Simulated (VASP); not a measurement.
An input for the unnamed code (written as the equivalent of a VASP run, and not itself run):

Unnamed-code input:
```yaml
crystal:
  lattice:
    - [3.7611057, 0.0000000, 0.0000000]
    - [-1.8805529, 3.2572134, 0.0000000]
    - [0.0000000, 0.0000000, 6.2552309]
  atoms:
    - { symbol: Cu, position: [0.6666670, 0.3333330, 0.9968634] }
    - { symbol: Cu, position: [0.3333330, 0.6666670, 0.4968634] }
    - { symbol: Cl, position: [0.6666670, 0.3333330, 0.6283366] }
    - { symbol: Cl, position: [0.3333330, 0.6666670, 0.1283366] }
kpoints:
  mp_grid: { grid: [6, 6, 3] }
hamiltonian:
  xc: r2scan
  pseudopotentials: { kind: paw }
scf:
  occupations: { method: gaussian, width: 0.05 }
  max_iter: 100
relax:
  max_steps: 60
  f_tol: 0.02
  cell: {}
output: { forces: true, stress: true, eigenvalues: true }
```

**Question.** Translate this input to VASP (INCAR, KPOINTS, POSCAR, choice of POTCAR).

**Answer.** This is not unique; one that fits is 
File KPOINTS:
```
Regular mesh
0
Gamma
6 6 3
```

POSCAR:
```
CuCl
1
    3.7611057140    -0.0000000000     0.0000000000
   -1.8805528570     3.2572134125    -0.0000000000
    0.0000000000    -0.0000000000     6.2552309137
Cu Cl
2 2
Direct
  0.6666670000   0.3333330000   0.9968634289
  0.3333330000   0.6666670000   0.4968634289
  0.6666670000   0.3333330000   0.6283365711
  0.3333330000   0.6666670000   0.1283365711
```

### INCAR
```
SYSTEM = CuCl
PREC = Accurate
ENCUT = 400
EDIFF = 1E-6
NELM = 100
ALGO = Normal
LREAL = .FALSE.
LASPH = .TRUE.
ISMEAR = 0
SIGMA = 0.05
METAGGA = R2SCAN
LMIXTAU = .TRUE.
LMAXMIX = 4
LWAVE = .FALSE.
LCHARG = .FALSE.
IBRION = 2
ISIF = 3
NSW = 60
EDIFFG = -0.02
```

POTCAR, in this order: Cu Cl (PBE.64 set). Program: vasp_std.

Limits of the translation: each code has its own PAW files, so the cut-off isn't converted (ENCUT is set for VASP's; basis.ecutwfc is left out, and the unnamed code then takes the one that its files recommend); the unnamed code stops its SCF on the density residual and VASP on the energy change (EDIFF).

The structure was generated: CuCl was put into the wurtzite type (P6_3mc), which need not be its known phase. This run relaxes it. Symmetry was kept, so distortions that lower it aren't found. The start is the result of an earlier pass.
